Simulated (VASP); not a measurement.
Data:

```yaml
crystal:
  lattice:
    - [0.00000, 2.99686, 2.99686]
    - [2.99686, 0.00000, 2.99686]
    - [2.99686, 2.99686, 0.00000]
  atoms:
    - { symbol: Rb, position: [0.50000, 0.50000, 0.50000] }
    - { symbol: H, position: [0.00000, 0.00000, 0.00000] }
```

The numbers are results of r2SCAN meta-GGA, VASP's PBE PAW potentials (set 64) (plane waves; VASP), not measurements. Settings: 400 eV cut-off, 10×10×10 Γ-centred mesh, Gaussian smearing of 0.010 eV, potentials Rb_sv H.

Question: Give the direction-averaged independent-particle dielectric function (no local fields, no excitons; a broadening of 0.1 eV leaves a tail below the gap, and fine structure carries the noise of the k-mesh).

Answer: 
| ħω (eV) | ε₁ | ε₂ |
|---|---|---|
| 0.00 | 2.70 | 0.00 |
| 0.30 | 2.70 | 0.00 |
| 0.70 | 2.72 | 0.01 |
| 1.00 | 2.74 | 0.01 |
| 1.40 | 2.79 | 0.01 |
| 1.80 | 2.86 | 0.02 |
| 2.10 | 2.93 | 0.03 |
| 2.50 | 3.08 | 0.05 |
| 2.90 | 3.32 | 0.09 |
| 3.20 | 3.67 | 0.25 |
| 3.60 | 3.98 | 1.18 |
| 4.00 | 3.50 | 1.41 |
| 4.30 | 3.85 | 1.88 |
| 4.70 | 3.02 | 2.80 |
| 5.10 | 2.61 | 1.76 |
| 5.40 | 1.71 | 2.09 |
| 5.80 | 2.66 | 2.07 |
| 6.10 | 1.56 | 2.67 |
| 6.50 | 0.90 | 1.52 |
| 6.90 | 1.62 | 0.85 |
| 7.20 | 1.97 | 1.09 |
| 7.60 | 2.08 | 2.23 |
| 8.00 | 0.54 | 1.60 |
| 8.30 | 0.03 | 1.28 |
| 8.70 | 1.07 | 0.77 |
| 9.10 | 1.29 | 0.97 |
| 9.40 | 1.05 | 0.86 |
| 9.80 | 1.02 | 0.76 |
| 10.20 | 1.19 | 0.72 |
| 10.50 | 1.15 | 0.51 |
| 10.90 | 1.22 | 0.67 |
| 11.30 | 1.43 | 0.64 |
ε₂ peaks at 4.7 eV (height 2.8), 5.2 eV (height 2.3), 6.1 eV (height 2.7), 7.8 eV (height 2.9), 9.2 eV (height 1.1); ε₁(0) averages 2.70, so the electronic refractive index below the gap tends to √2.70 = 1.64.

The structure comes from a computed database's RbH entry (Fm-3m); how it stands against other phases isn't given here. It was relaxed first.
